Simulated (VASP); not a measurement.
Computed with modified Becke-Johnson potential (mBJ) with spin-orbit coupling, VASP's PBE PAW potentials (set 64) (plane waves; VASP).

A VASP calculation is set up with these files.

**INCAR**
```
SYSTEM = TlBr
PREC = Accurate
ENCUT = 400
EDIFF = 1E-6
NELM = 200
ALGO = Normal
LREAL = .FALSE.
LASPH = .TRUE.
ISMEAR = 0
SIGMA = 0.05
METAGGA = MBJ
LMIXTAU = .TRUE.
LMAXMIX = 4
LWAVE = .FALSE.
LCHARG = .FALSE.
ISIF = 0
LSORBIT = .TRUE.
MAGMOM = 0 0 0 0 0 0
GGA_COMPAT = .FALSE.
```

### POSCAR
```
TlBr
1
    4.0458805607     0.0000000000     0.0000000000
    0.0000000000     4.0458805607     0.0000000000
    0.0000000000     0.0000000000     4.0458805607
Tl Br
1 1
Direct
  0.0000000000   0.0000000000   0.0000000000
  0.5000000000   0.5000000000   0.5000000000
```

**KPOINTS_OPT**
```
k-points along high-symmetry lines
11
Line-mode
Reciprocal
  0.000000   0.000000   0.000000 ! GAMMA
  0.000000   0.500000   0.000000 ! X

  0.000000   0.500000   0.000000 ! X
  0.500000   0.500000   0.000000 ! M

  0.500000   0.500000   0.000000 ! M
  0.000000   0.000000   0.000000 ! GAMMA

  0.000000   0.000000   0.000000 ! GAMMA
  0.500000   0.500000   0.500000 ! R

  0.500000   0.500000   0.500000 ! R
  0.000000   0.500000   0.000000 ! X

  0.500000   0.500000   0.500000 ! R
  0.500000   0.500000   0.000000 ! M
```

File KPOINTS:
```
Automatic
0
Gamma
 6 6 6
```

POTCAR, in this order: Tl_d Br (PBE.64 set). Program: vasp_ncl. Read from the step before: WAVECAR.

### OSZICAR
```
...
DAV: 161     0.124682133688E+04    0.18797E+01   -0.47989E+02  1128   0.107E+03    0.826E+01
DAV: 162     0.124508748511E+04   -0.17339E+01   -0.74423E+00  1128   0.283E+01    0.114E+02
DAV: 163     0.124656209661E+04    0.14746E+01   -0.76761E+00  1436   0.275E+01    0.512E+01
DAV: 164     0.124650214036E+04   -0.59956E-01   -0.12036E+00  1168   0.136E+01    0.695E+01
DAV: 165     0.124629284775E+04   -0.20929E+00   -0.12426E+00  1120   0.111E+01    0.626E+01
DAV: 166     0.124640970253E+04    0.11685E+00   -0.16068E-01  1120   0.453E+00    0.623E+01
DAV: 167     0.124666585238E+04    0.25615E+00   -0.44596E-01  1120   0.771E+00    0.599E+01
DAV: 168     0.124661461086E+04   -0.51242E-01   -0.55544E-01  1120   0.847E+00    0.646E+01
DAV: 169     0.124691108934E+04    0.29648E+00   -0.20724E+00  1120   0.192E+01    0.667E+01
DAV: 170     0.124681412773E+04   -0.96962E-01   -0.39101E-01  1176   0.771E+00    0.661E+01
DAV: 171     0.124664370541E+04   -0.17042E+00   -0.35429E-01  1120   0.575E+00    0.673E+01
DAV: 172     0.124661618954E+04   -0.27516E-01   -0.37424E+00  1216   0.237E+01    0.875E+01
DAV: 173     0.124677701561E+04    0.16083E+00   -0.54231E-01  1368   0.104E+01    0.832E+01
DAV: 174     0.124589995474E+04   -0.87706E+00   -0.22817E+00  1120   0.162E+01    0.999E+01
DAV: 175     0.124686254676E+04    0.96259E+00   -0.24630E+00  1184   0.212E+01    0.776E+01
DAV: 176     0.124634394873E+04   -0.51860E+00   -0.11782E+00  1120   0.130E+01    0.929E+01
DAV: 177     0.123787199963E+04   -0.84719E+01   -0.40542E+01  1128   0.584E+01    0.143E+02
DAV: 178     0.124788885016E+04    0.10017E+02   -0.58413E+01  1172   0.636E+01    0.493E+01
DAV: 179     0.124411444232E+04   -0.37744E+01   -0.18591E+01  1140   0.412E+01    0.123E+02
DAV: 180     0.124766029656E+04    0.35459E+01   -0.19866E+01  1208   0.545E+01    0.423E+01
DAV: 181     0.124627323978E+04   -0.13871E+01   -0.55072E+00  1120   0.240E+01    0.927E+01
DAV: 182     0.124756063589E+04    0.12874E+01   -0.70027E+00  1216   0.402E+01    0.546E+01
DAV: 183     0.124718803251E+04   -0.37260E+00   -0.20023E+00  1120   0.147E+01    0.591E+01
DAV: 184     0.124728219066E+04    0.94158E-01   -0.40149E-01  1128   0.814E+00    0.591E+01
DAV: 185     0.124734283616E+04    0.60645E-01   -0.12794E-01  1388   0.494E+00    0.576E+01
DAV: 186     0.124799820465E+04    0.65537E+00   -0.53484E+00  1152   0.373E+01    0.487E+01
DAV: 187     0.124795896678E+04   -0.39238E-01   -0.26749E+00  1184   0.213E+01    0.398E+01
DAV: 188     0.124788087376E+04   -0.78093E-01   -0.81316E-01  1292   0.106E+01    0.377E+01
DAV: 189     0.124789264468E+04    0.11771E-01   -0.28084E-01  1280   0.583E+00    0.328E+01
DAV: 190     0.124826870580E+04    0.37606E+00   -0.43102E+00  1120   0.297E+01    0.311E+01
DAV: 191     0.124796831079E+04   -0.30040E+00   -0.13220E+00  1240   0.129E+01    0.307E+01
DAV: 192     0.124804661001E+04    0.78299E-01   -0.62737E-01  1280   0.109E+01    0.314E+01
DAV: 193     0.124778640626E+04   -0.26020E+00   -0.72647E-01  1128   0.894E+00    0.315E+01
DAV: 194     0.124825456390E+04    0.46816E+00   -0.35057E+00  1120   0.263E+01    0.318E+01
DAV: 195     0.124814360433E+04   -0.11096E+00   -0.95463E-01  1124   0.137E+01    0.315E+01
DAV: 196     0.124805391691E+04   -0.89687E-01   -0.33720E-01  1128   0.667E+00    0.317E+01
DAV: 197     0.910733971402E+03   -0.33732E+03   -0.30990E+03  1332   0.703E+02    0.356E+01
DAV: 198     0.125642413440E+04    0.34569E+03   -0.10548E+03  1496   0.264E+02    0.387E+01
DAV: 199     0.124683841788E+04   -0.95857E+01   -0.80524E+01  1616   0.976E+01    0.125E+02
DAV: 200     0.125100418301E+04    0.41658E+01   -0.20715E+01  1208   0.526E+01
   1 F= 0.12510042E+04 E0= 0.12510042E+04  d E =-.212859E-13  mag=     0.0000    -0.0000    -0.0000
       N       E                     dE             ncg
       N       E                     dE             ncg
       N       E                     dE             ncg
       N       E                     dE             ncg
```

Problem. The electronic loop did not converge. What happens with NELM = 300, IMIX = 1, AMIX = 0.1?

Solution. The run hit its time limit unfinished.
**OSZICAR**
```
...
DAV: 240     0.124282130070E+04   -0.42446E+01   -0.72205E+01  1120   0.801E+01    0.136E+02
DAV: 241     0.124847369614E+04    0.56524E+01   -0.32633E+01  1128   0.416E+01    0.139E+01
DAV: 242     0.124728908860E+04   -0.11846E+01   -0.14957E+01  1148   0.261E+01    0.733E+00
DAV: 243     0.124776893544E+04    0.47985E+00   -0.57351E+00  1136   0.159E+01    0.283E+01
DAV: 244     0.124801270458E+04    0.24377E+00   -0.34203E+00  1128   0.110E+01    0.479E+01
DAV: 245     0.124669025496E+04   -0.13224E+01   -0.41209E+00  1128   0.176E+01    0.798E+01
DAV: 246     0.124706907353E+04    0.37882E+00   -0.44724E+00  1120   0.158E+01    0.253E+01
DAV: 247     0.124710722801E+04    0.38154E-01   -0.26604E+00  1124   0.119E+01    0.598E+01
DAV: 248     0.124579171233E+04   -0.13155E+01   -0.37044E+00  1128   0.168E+01    0.902E+01
DAV: 249     0.124378225854E+04   -0.20095E+01   -0.71849E+01  1136   0.793E+01    0.115E+02
DAV: 250     0.124577055104E+04    0.19883E+01   -0.65648E+01  1120   0.622E+01    0.832E+01
DAV: 251     0.124068322284E+04   -0.50873E+01   -0.12387E+02  1136   0.120E+02    0.179E+02
DAV: 252     0.124691561234E+04    0.62324E+01   -0.69052E+01  1120   0.672E+01    0.745E+01
DAV: 253     0.124503019491E+04   -0.18854E+01   -0.14848E+01  1124   0.323E+01    0.100E+02
DAV: 254     0.124608400018E+04    0.10538E+01   -0.24193E+01  1128   0.372E+01    0.803E+00
DAV: 255     0.124670328278E+04    0.61928E+00   -0.65826E+00  1132   0.216E+01    0.297E+01
DAV: 256     0.122960160495E+04   -0.17102E+02   -0.12016E+02  1208   0.114E+02    0.129E+02
DAV: 257     0.124334233272E+04    0.13741E+02   -0.23151E+02  1120   0.111E+02    0.191E+01
DAV: 258     0.124558018950E+04    0.22379E+01   -0.88898E+01  1240   0.605E+01    0.187E+01
DAV: 259     0.124627381838E+04    0.69363E+00   -0.38804E+01  1132   0.390E+01    0.845E+01
DAV: 260     0.124555363257E+04   -0.72019E+00   -0.19564E+01  1120   0.236E+01    0.100E+02
DAV: 261     0.124596334164E+04    0.40971E+00   -0.25411E+01  1132   0.385E+01    0.680E+00
DAV: 262     0.124667784189E+04    0.71450E+00   -0.60471E+00  1124   0.148E+01    0.153E+01
DAV: 263     0.124692921970E+04    0.25138E+00   -0.28664E+00  1128   0.905E+00    0.121E+01
DAV: 264     0.124660588119E+04   -0.32334E+00   -0.18302E+00  1132   0.101E+01    0.209E+01
DAV: 265     0.124656765326E+04   -0.38228E-01   -0.93210E-01  1120   0.814E+00    0.363E+01
DAV: 266     0.124637895829E+04   -0.18869E+00   -0.81517E-01  1124   0.710E+00    0.509E+01
DAV: 267     0.123847803644E+04   -0.79009E+01   -0.11121E+02  1128   0.105E+02    0.152E+02
DAV: 268     0.112591799839E+04   -0.11256E+03   -0.67901E+02  1684   0.269E+02    0.654E+01
DAV: 269     0.119547915988E+04    0.69561E+02   -0.18401E+03  1120   0.289E+02    0.206E+01
DAV: 270     0.124195230061E+04    0.46473E+02   -0.57601E+02  1404   0.119E+02    0.144E+02
DAV: 271     0.124746179907E+04    0.55095E+01   -0.11554E+02  1120   0.981E+01    0.116E+02
DAV: 272     0.124615747189E+04   -0.13043E+01   -0.92584E+01  1124   0.703E+01    0.650E+01
DAV: 273     0.124543728030E+04   -0.72019E+00   -0.54832E+01  1140   0.443E+01    0.249E+01
DAV: 274     0.124799370542E+04    0.25564E+01   -0.21229E+01  1132   0.287E+01    0.277E+01
   1 F= 0.12479937E+04 E0= 0.12479937E+04  d E =-.252205E-18  mag=    -0.0000    -0.0000    -0.0000
       N       E                     dE             ncg
       N       E                     dE             ncg
       N       E                     dE             ncg
       N       E                     dE             ncg
```

The structure comes from a computed database's TlBr entry (Pm-3m); how it stands against other phases isn't given here. The cell's shape comes from a PBE relaxation.
